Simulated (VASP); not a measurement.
Method: RPBE GGA, VASP's PBE PAW potentials (set 64) (plane waves; VASP).

The input files of a VASP run:

### POSCAR
```
MnSb
1.0
  2.0810414639  -3.6044696325   0.0000000000
  2.0810414639   3.6044696325   0.0000000000
  0.0000000000   0.0000000000   5.7365840252
Mn Sb
2 2
direct
  0.0000000000   0.0000000000   0.5000000000
  0.0000000000   0.0000000000   0.0000000000
  0.3333330000   0.6666670000   0.2500000000
  0.6666670000   0.3333330000   0.7500000000
```

**KPOINTS**
```
Automatic mesh
0
Gamma
  8 8 5
```

INCAR:
```
NELM  =  100
GGA  =  RP   # RPBE
EDIFF  =  1E-6   # SCF stop (eV)
SYSTEM  =  MnSb
NSW  =  60
PREC  =  Accurate
LREAL  =  F   # projection in real space or not
ISPIN  =  2
IBRION  =  2
EDIFFG  =  -0.02   # ionic stop
LCHARG  =  F
LMAXMIX  =  4   # l cut-off of mixed one-centre charges
ISIF  =  3   # ions, shape and volume
SIGMA  =  0.1   # width (eV)
MAGMOM  =  3.6 3.6 0.0 0.0
ALGO  =  Normal   # blocked Davidson
LWAVE  =  F
LORBIT  =  10
ISMEAR  =  1   # Methfessel-Paxton
LASPH  =  T   # aspherical one-centre terms
ENCUT  =  520   # plane-wave cut-off (eV)
```

POTCAR, in this order: Mn_pv Sb (PBE.64 set). Program: vasp_std.

Output of the run:

File OSZICAR:
```
       N       E                     dE             d eps       ncg     rms          rms(c)
DAV:   1     0.304364661256E+03    0.30436E+03   -0.19162E+04  3560   0.137E+03
DAV:   2    -0.925843664855E+01   -0.31362E+03   -0.30241E+03  3216   0.374E+02
DAV:   3    -0.260894151921E+02   -0.16831E+02   -0.16250E+02  3676   0.927E+01
DAV:   4    -0.265142727449E+02   -0.42486E+00   -0.42258E+00  3524   0.136E+01
DAV:   5    -0.265217084610E+02   -0.74357E-02   -0.74346E-02  3574   0.225E+00    0.142E+01
DAV:   6    -0.278573002040E+02   -0.13356E+01   -0.30171E+01  3370   0.543E+01    0.201E+01
DAV:   7    -0.247362450198E+02    0.31211E+01   -0.11514E+01  3262   0.376E+01    0.595E+00
DAV:   8    -0.248518091804E+02   -0.11556E+00   -0.67375E-01  3328   0.458E+00    0.287E+00
DAV:   9    -0.248475331196E+02    0.42761E-02   -0.19349E-01  3330   0.369E+00    0.141E+00
DAV:  10    -0.248534244753E+02   -0.58914E-02   -0.18893E-02  3292   0.100E+00    0.836E-01
DAV:  11    -0.248553814567E+02   -0.19570E-02   -0.42451E-03  3616   0.542E-01    0.388E-01
DAV:  12    -0.248557749504E+02   -0.39349E-03   -0.15471E-03  3610   0.316E-01    0.131E-01
DAV:  13    -0.248558089459E+02   -0.33995E-04   -0.15108E-04  3374   0.845E-02    0.816E-02
DAV:  14    -0.248558414685E+02   -0.32523E-04   -0.97048E-05  3364   0.706E-02    0.282E-02
DAV:  15    -0.248558413996E+02    0.68920E-07   -0.40939E-06  3238   0.173E-02
   1 F= -.24855841E+02 E0= -.24855371E+02  d E =-.248558E+02  mag=     6.8570
       N       E                     dE             d eps       ncg     rms          rms(c)
DAV:   1    -0.248612606344E+02   -0.54192E-02   -0.11561E-01  3226   0.289E+00    0.614E-01
DAV:   2    -0.248590846892E+02    0.21759E-02   -0.22081E-02  3314   0.178E+00    0.579E-01
DAV:   3    -0.248569126722E+02    0.21720E-02   -0.58204E-03  3372   0.902E-01    0.178E-01
DAV:   4    -0.248565909459E+02    0.32173E-03   -0.11632E-03  3340   0.186E-01    0.771E-02
DAV:   5    -0.248565493752E+02    0.41571E-04   -0.18800E-04  3366   0.141E-01    0.337E-02
DAV:   6    -0.248565474992E+02    0.18761E-05   -0.19146E-05  3190   0.332E-02    0.165E-02
DAV:   7    -0.248565496829E+02   -0.21837E-05   -0.28177E-06  2624   0.126E-02    0.561E-03
DAV:   8    -0.248565496671E+02    0.15778E-07   -0.21761E-07  1600   0.460E-03
   2 F= -.24856550E+02 E0= -.24856119E+02  d E =-.708267E-03  mag=     6.8411
       N       E                     dE             d eps       ncg     rms          rms(c)
DAV:   1    -0.248653163018E+02   -0.87666E-02   -0.20898E-01  3224   0.389E+00    0.820E-01
DAV:   2    -0.248613546089E+02    0.39617E-02   -0.39475E-02  3304   0.238E+00    0.767E-01
DAV:   3    -0.248575159171E+02    0.38387E-02   -0.10429E-02  3362   0.121E+00    0.238E-01
DAV:   4    -0.248569321219E+02    0.58380E-03   -0.20721E-03  3336   0.250E-01    0.102E-01
DAV:   5    -0.248568615291E+02    0.70593E-04   -0.32437E-04  3354   0.185E-01    0.451E-02
DAV:   6    -0.248568583179E+02    0.32112E-05   -0.33578E-05  3180   0.445E-02    0.219E-02
DAV:   7    -0.248568608655E+02   -0.25476E-05   -0.50618E-06  3280   0.167E-02    0.734E-03
DAV:   8    -0.248568608953E+02   -0.29816E-07   -0.26838E-07  1600   0.482E-03
   3 F= -.24856861E+02 E0= -.24856439E+02  d E =-.101950E-02  mag=     6.8192
```

**OUTCAR**
```
------------------------ aborting loop because EDIFF is reached ----------------------------------------
  FORCE on cell =-STRESS in cart. coord.  units (eV):
  Direction    XX          YY          ZZ          XY          YZ          ZX
  --------------------------------------------------------------------------------------
  Total        0.0477270      0.0477270      0.0365241      0.0000000     -0.0000000      0.0000000
  in kB        0.8924252      0.8924253      0.6829474      0.0000000     -0.0000000      0.0000000
  external PRESSURE =       0.8225993 kB  Pullay stress =       0.0000000 kB
  volume of cell :       85.68
      direct lattice vectors                 reciprocal lattice vectors
     2.084224833 -3.609983390 -0.000000000     0.239897343 -0.138504792 -0.000000000
     2.084224833  3.609983390  0.000000000     0.239897343  0.138504792 -0.000000000
     0.000000000  0.000000000  5.694072274     0.000000000 -0.000000000  0.175621234
 POSITION                                       TOTAL-FORCE (eV/Angst)
 -----------------------------------------------------------------------------------
      0.00000      0.00000      2.84704         0.000000      0.000000     -0.000000
      0.00000      0.00000      0.00000         0.000000      0.000000     -0.000000
      2.08422      1.20333      1.42352        -0.000000      0.000000      0.000000
      2.08422     -1.20333      4.27055         0.000000      0.000000     -0.000000
 -----------------------------------------------------------------------------------
    total drift:                               -0.000000     -0.000000      0.000000
  FREE ENERGIE OF THE ION-ELECTRON SYSTEM (eV)
  ---------------------------------------------------
  free  energy   TOTEN  =       -24.8568608953 eV

  energy  without entropy=      -24.8555958953  energy(sigma->0) =      -24.85643923

 total charge

# of ion       s       p       d       tot
------------------------------------------
    1        0.273   6.212   5.022  11.507
    2        0.273   6.212   5.022  11.507
    3        1.137   1.265   0.041   2.443
    4        1.137   1.265   0.041   2.443
--------------------------------------------------
tot          2.821  14.953  10.126  27.900

 magnetization (x)

# of ion       s       p       d       tot
------------------------------------------
    1        0.037   0.029   3.388   3.454
    2        0.037   0.029   3.388   3.454
    3        0.012  -0.151   0.006  -0.133
    4        0.012  -0.151   0.006  -0.133
--------------------------------------------------
tot          0.097  -0.244   6.789   6.642

 reached required accuracy - stopping structural energy minimisation
```
(Selected blocks of OUTCAR.)

CONTCAR:
```
MnSb
   1.00000000000000
     2.0842248331328674   -3.6099833901377489   -0.0000000000000000
     2.0842248331328674    3.6099833901377489    0.0000000000000000
     0.0000000000000000    0.0000000000000000    5.6940722737795095
  Mn              Sb
     2     2
Direct
     0.0000000000000000    0.0000000000000000    0.5000000000000000
     0.0000000000000000    0.0000000000000000    0.0000000000000000
     0.3333330000000032    0.6666669999999968    0.2500000000000000
     0.6666669999999968    0.3333330000000032    0.7500000000000000
```

The moments were started parallel, and other spin orders were not tried in this run.

The compound is MnSb in the NiAs type structure. This run relaxes it. Symmetry was kept, so distortions that lower it aren't found. The start is the result of an earlier pass.
